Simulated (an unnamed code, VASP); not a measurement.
# GaN in two plane-wave programs, part 2 of 2

Wanted: the spread between two codes on one cell, functional and k mesh. The structure shown is the end of the unnamed-code relaxation below.

VASP 6.6.1 and the unnamed code.

So far. Step 3 (VASP: single point, PBEsol, pair 1): The run ends at a pressure of 0.66 GPa.

**6. VASP: single point, PBEsol, pair 2**

Level of this step: PBEsol; plane waves and PAW (Ga_d, N) (VASP).

The same cell, functional, mesh and smearing now go to VASP, with its own data sets.

Contents of INCAR:

```
SYSTEM = GaN
PREC = Accurate
ENCUT = 600
EDIFF = 1E-06
NELM = 120
ISMEAR = -1
SIGMA = 0.02
LREAL = .FALSE.
ALGO = Normal
GGA = PS
NBANDS = 24
LORBIT = 11
LWAVE = .FALSE.
LCHARG = .FALSE.
ISIF = 2
LASPH = .TRUE.
GGA_COMPAT = .FALSE.
EFERMI = MIDGAP
KPAR = 2
```

Contents of POSCAR:

```
GaN
1.0
    3.2155412972      0.0000000000      0.0000000000
    0.0000000000      3.2155412972      0.0000000000
    0.0000000000      0.0000000000      4.3632530300
Ga N
2 2
Direct
    0.0000000000      0.0000000000      0.0000000000
    0.5000000000      0.5000000000      0.5000000000
    0.5000000000      0.0000000000      0.7500000000
    0.0000000000      0.5000000000      0.2500000000
```

Contents of KPOINTS:

```
Automatic mesh
0
Gamma
9 9 7
0 0 0
```

The projector-augmented-wave data sets are Ga_d and N (PBE family, release 64).

Run with:

```
$ mpirun -np 2 vasp_std
```

Numbers of over 12 decimals in the logs are rounded to 6 here.

What it wrote:

```text
[banner, memory and clock lines left out]
running    2 mpi-ranks, on    1 nodes
[...]
[... a notice as in an earlier step ...]

 LDA part: xc-table for (Slater+PW92), standard interpolation
 POSCAR, INCAR and KPOINTS ok, starting setup
[...]
entering main loop
       N       E                     dE             d eps       ncg     rms          rms(c)
DAV:   1     0.277120538548E+03    0.27712E+03   -0.19858E+04  3184   0.299E+03
DAV:   2     0.438788335425E+01   -0.27273E+03   -0.26168E+03  3168   0.535E+02
DAV:   3    -0.287459092468E+02   -0.33134E+02   -0.32847E+02  3360   0.150E+02
DAV:   4    -0.298683202105E+02   -0.11224E+01   -0.11198E+01  3776   0.306E+01
[...]
DAV:  11    -0.262285189495E+02    0.13430E-03   -0.86756E-04  4384   0.554E-01    0.158E-02
DAV:  12    -0.262285288370E+02   -0.98875E-05   -0.11261E-04  3216   0.785E-02    0.139E-02
DAV:  13    -0.262285279852E+02    0.85184E-06   -0.81136E-06  3688   0.562E-02
   1 F= -.26228528E+02 E0= -.26228528E+02  d E =-.336177E-20
```

OUTCAR, selected parts (step 6):

```text
  Total       -0.1330512     -0.1330512      1.1696562      0.0000000      0.0000000      0.0000000
  in kB       -4.7250976     -4.7250976     41.5384455      0.0000000      0.0000000      0.0000000
  external PRESSURE =      10.6960835 kB  Pullay stress =       0.0000000 kB

 POSITION                                       TOTAL-FORCE (eV/Angst)
 -----------------------------------------------------------------------------------
      0.00000      0.00000      0.00000        -0.000000      0.000000     -0.000000
      1.60777      1.60777      2.18163         0.000000     -0.000000      0.000000
      1.60777      0.00000      3.27244        -0.000000      0.000000     -0.000000
      0.00000      1.60777      1.09081        -0.000000      0.000000     -0.000000
 -----------------------------------------------------------------------------------
    total drift:                                0.000000      0.000000      0.000000

  FREE ENERGIE OF THE ION-ELECTRON SYSTEM (eV)
  ---------------------------------------------------
  free  energy   TOTEN  =       -26.2285279852 eV

  energy  without entropy=      -26.2285279852  energy(sigma->0) =      -26.22852799

[... 1 part as in an earlier step ...]

[... 2 further parts left out ...]
[key lines of the parts left out:]
E-fermi :   6.2548
```

The run ends at a pressure of 1.07 GPa.

**7. Side by side**

Compared:

```tsv
quantity	unnamed code	VASP	difference
pressure (GPa)	1.53	1.07	+0.47
gap on the k mesh (eV)	1.637	1.652	-0.016
```

A gap on the mesh is an upper bound, since the band edges may lie between its points.

**8. The unnamed code: relaxation, PBEsol**

This run makes the geometry at which the two programs are then compared. The cell compared in this pair holds 45.78 Å³, against 45.11 Å³ for the pair before.

The structure compared here is the end of the unnamed-code relaxation.

Contents of input.yaml:

```yaml
crystal:
  lattice:
    - [3.164803465, 0.0, 0.0]
    - [0.0, 3.164803465, 0.0]
    - [0.0, 0.0, 4.58816298]
  atoms:
    - { symbol: Ga, position: [0.0, 0.0, 0.0] }
    - { symbol: Ga, position: [0.5, 0.5, 0.5] }
    - { symbol: "N", position: [0.5, 1.0, 0.75] }
    - { symbol: "N", position: [0.0, 0.5, 0.25] }
kpoints:
  mp_grid: { grid: [9, 9, 6] }
scf:
  occupations: { method: fermi_dirac, width: 0.02 }
hamiltonian:
  xc: pbesol
  pseudopotentials: { kind: paw, paw: { folder: soft_1 }, xc_functional: pbe }
basis:
  ecutwfc: 600
output:
  forces: true
  stress: true
relax:
  f_tol: 0.005
  max_steps: 70
  cell: { stress_tol: 0.02, p_target: 0, fix: [c, alpha, beta, gamma] }
```

Run with:

```
$ dft run input.yaml --threads 4 --pin off --max-ram 10240MiB --backend cpu --events-out ev --progress --plain --runs-dir out
```

What it wrote:

```text
[...]
Crystal: 4 atoms, lattice volume = 45.955 Å³
Basis set: ecut = 600 eV, 1507 PW (Γ), exchange–correlation on 54×54×80 points (8 copies of the dense FFT grid, shifted against one another)
Bands: 22, of which v1, the nominal top of the filled ones, is band 18 counted from 1 (17 counted from 0)
Symmetry: 16 space group operations
[...]
k-points: 60 of 486 (time reversal used)
[...]
P = ⅓ Tr σ = -1.1726 GPa (-11.726 kbar)
--- Relaxed structure (3 steps of the walk, 3 accepted, 1 SCFs on fresh bases) ---
[...]
cell:  # Å, volume = 45.7841 Å³
    - [3.158915, 0.0, 0]
    - [0.0, 3.158915, 0]
    - [0, 0, 4.58816298]
  atoms:
    - { symbol: Ga, position: [0, 0, 0] }
    - { symbol: Ga, position: [0.500000, 0.500000, 0.5] }
    - { symbol: N, position: [0.500000, 1.000000, 0.75] }
    - { symbol: N, position: [0, 0.500000, 0.25] }
[key lines of the parts left out:]
SCF converged after 8 iterations
Free energy (F): -8245.675237 eV
Fermi energy:    10.358400 eV
```

Together with a second run for the bands (not shown), it took 8.4 s on 4 threads of AMD EPYC 9B14 (Zen 4), shared host.

**9. VASP: single point, PBEsol, pair 3**

The same cell, functional, mesh and smearing now go to VASP, with its own data sets.

INCAR is that of step 6.

Contents of POSCAR:

```
GaN
1.0
    3.1589146200      0.0000000000      0.0000000000
    0.0000000000      3.1589146200      0.0000000000
    0.0000000000      0.0000000000      4.5881629800
Ga N
2 2
Direct
    0.0000000000      0.0000000000      0.0000000000
    0.5000000000      0.5000000000      0.5000000000
    0.5000000000      0.0000000000      0.7500000000
    0.0000000000      0.5000000000      0.2500000000
```

Contents of KPOINTS:

```
Automatic mesh
0
Gamma
9 9 6
0 0 0
```

Run with:

```
$ mpirun -np 2 vasp_std
```

What it wrote:

```text
[... set-up lines as in an earlier step ...]
 entering main loop
       N       E                     dE             d eps       ncg     rms          rms(c)
DAV:   1     0.266037566786E+03    0.26604E+03   -0.20054E+04  3248   0.297E+03
DAV:   2     0.213568759502E+01   -0.26390E+03   -0.25275E+03  3224   0.519E+02
DAV:   3    -0.288167497303E+02   -0.30952E+02   -0.30701E+02  3336   0.145E+02
DAV:   4    -0.298342573472E+02   -0.10175E+01   -0.10156E+01  3800   0.290E+01
[...]
DAV:  13    -0.262386354835E+02   -0.44168E-05   -0.63624E-05  4456   0.971E-02    0.328E-02
DAV:  14    -0.262386295265E+02    0.59571E-05   -0.13725E-05  4288   0.385E-02    0.180E-02
DAV:  15    -0.262386287734E+02    0.75302E-06   -0.28676E-06  2984   0.130E-02
   1 F= -.26238629E+02 E0= -.26238629E+02  d E =-.579722E-20
```

Parts of OUTCAR (step 9):

```text
  Total       -0.1023796     -0.1023796     -1.1187174      0.0000000      0.0000000     -0.0000000
  in kB       -3.5826903     -3.5826903    -39.1486104      0.0000000      0.0000000     -0.0000000
  external PRESSURE =     -15.4379970 kB  Pullay stress =       0.0000000 kB

 POSITION                                       TOTAL-FORCE (eV/Angst)
 -----------------------------------------------------------------------------------
      0.00000      0.00000      0.00000         0.000000     -0.000000     -0.000000
      1.57946      1.57946      2.29408        -0.000000      0.000000      0.000000
      1.57946      0.00000      3.44112        -0.000000      0.000000     -0.000000
      0.00000      1.57946      1.14704        -0.000000      0.000000     -0.000000
 -----------------------------------------------------------------------------------
    total drift:                               -0.000000      0.000000      0.000000

  FREE ENERGIE OF THE ION-ELECTRON SYSTEM (eV)
  ---------------------------------------------------
  free  energy   TOTEN  =       -26.2386287734 eV

  energy  without entropy=      -26.2386287734  energy(sigma->0) =      -26.23862877

[... 1 part as in an earlier step ...]

[... 2 further parts left out ...]
[key lines of the parts left out:]
E-fermi :   6.0085
```

The run ends at a pressure of -1.54 GPa.

**10. Comparison**

The two programs side by side:

```tsv
quantity	unnamed code	VASP	difference
pressure (GPa)	-1.17	-1.54	+0.37
gap on the k mesh (eV)	1.621	1.636	-0.015
```

A gap on the mesh is an upper bound, since the band edges may lie between its points.

**11. Results**

```yaml
difference_in_gap_on_the_k_mesh_single_point_pbesol_pair_1: -0.015 eV
difference_in_gap_on_the_k_mesh_single_point_pbesol_pair_2: -0.016 eV
difference_in_gap_on_the_k_mesh_single_point_pbesol_pair_3: -0.015 eV
```

**Reading.** The difference in gap on the k mesh is -0.016 eV (single point, PBEsol, pair 2), within the 0.08 eV picked in this series as the mark of a large difference. 3 further pairs of this series are not shown here. Such differences can come from data sets, numerical settings and the points named under the comparisons, not from the functional's error against experiment.

[Lines on the potential files, build, host, timing and source positions are cut from VASP's logs without a mark.]

[Logs are printed without paths, hosts, clocks, repeated set-up lines and the standing remarks that a program may print on its own settings, such as how far it seeks lower states.]

[Hosts, paths, dates, database ids (printed as entryN), source tags and the programs' standing remarks are cut or masked in the printed files.]

[VASP runs that did not converge can be left out without a line of their own.]
